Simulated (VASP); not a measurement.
OSZICAR of a VASP run on CsI (CsCl type):

### OSZICAR
```
       N       E                     dE             d eps       ncg     rms          rms(c)
DAV:   1     0.865241178241E+02    0.86524E+02   -0.54665E+03   480   0.902E+02
DAV:   2     0.121593625945E+01   -0.85308E+02   -0.80653E+02   724   0.153E+02
DAV:   3    -0.550577993139E+01   -0.67217E+01   -0.67026E+01   604   0.499E+01
DAV:   4    -0.559598113512E+01   -0.90201E-01   -0.90179E-01   572   0.739E+00
DAV:   5    -0.559715639703E+01   -0.11753E-02   -0.11752E-02   600   0.871E-01    0.157E+00
DAV:   6    -0.546652772398E+01    0.13063E+00   -0.17591E-01   540   0.192E+00    0.119E+00
DAV:   7    -0.543858735970E+01    0.27940E-01   -0.14800E-01   552   0.182E+00    0.608E-01
DAV:   8    -0.544232366944E+01   -0.37363E-02   -0.10616E-02   544   0.660E-01    0.718E-02
DAV:   9    -0.544275994708E+01   -0.43628E-03   -0.12458E-03   580   0.221E-01    0.798E-02
DAV:  10    -0.544283884616E+01   -0.78899E-04   -0.11246E-04   568   0.783E-02    0.130E-02
DAV:  11    -0.544283589350E+01    0.29527E-05   -0.33207E-05   580   0.283E-02    0.538E-03
DAV:  12    -0.544283670827E+01   -0.81477E-06   -0.39271E-06   584   0.139E-02    0.213E-03
DAV:  13    -0.544283675975E+01   -0.51478E-07   -0.89832E-08   436   0.227E-03
   1 F= -.54428368E+01 E0= -.54428368E+01  d E =0.000000E+00
```

**Question.** Which electronic solver shows in the log?

**Answer.** It is blocked Davidson (ALGO = Normal, or the opening steps of other solvers). The INCAR had ALGO = Normal.

**Question.** Can the final energy be trusted as converged?

**Answer.** The calculation finished and met its thresholds. It stopped with EDIFF = 1E-7, NELM = 100 (PBE GGA, plane waves, VASP's PBE PAW potentials (set 64)).

The compound is CsI in the CsCl type structure. It was relaxed first, which changed the volume by +7 %.
